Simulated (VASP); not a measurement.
Runs of VASP 6.6.1 on AcO. It takes space group Fm-3m (No. 225, cubic). Conventional cell: a = 5.379 Å, b = 5.379 Å, c = 5.379 Å, α = 90.00°, β = 90.00°, γ = 90.00°. Around Ac (site symmetry m-3m) lie 6 O at 2.69 Å. O (site symmetry m-3m) has 6 Ac at 2.69 Å as nearest neighbours. The cell comes from a database or a generator and needn't be the stable form of this composition.

```tsv
cell	k mesh	gap on the mesh (eV)	pressure (GPa)
Fm-3m, 19.45 Å³/atom	10 × 10 × 10	none	-4.4
Fm-3m, 18.71 Å³/atom	10 × 10 × 10	none	(a)
Fm-3m, 20.48 Å³/atom	6 × 6 × 6	none	-8.4
Fm-3m, 18.49 Å³/atom	10 × 10 × 10	none	1.4
```

Alike in all rows: task single point; level PBEsol; potentials or basis VASP PAW PBE potentials, release 64 (Ac, O); no spin polarisation; cutoff (eV) 520; smearing gaussian 0.05 eV.

Q: Fill in the values left out.

A: (a) 0.0.

Caveats: the PAW data sets were made with another functional, which shifts forces and pressure a little; spin-orbit coupling is left out, which moves the levels of the heavy elements; an odd number of electrons without spin polarisation forces a metal; a magnetic or distorted state may lie lower.

A k mesh can miss the band edges, and the runs leave out spin-orbit coupling on Ac.

A gap of «none» marks a metal or a gap under the smearing width.

Timing: 4 timed runs behind this (PBEsol single point; inputs of 2 atoms) took 16 to 40 s of wall time each, on one MPI rank of Intel Xeon 6975P-C (Granite Rapids). Launch command: `mpirun -np 1 vasp_std > vasp.out`. The hosts were shared with other jobs.
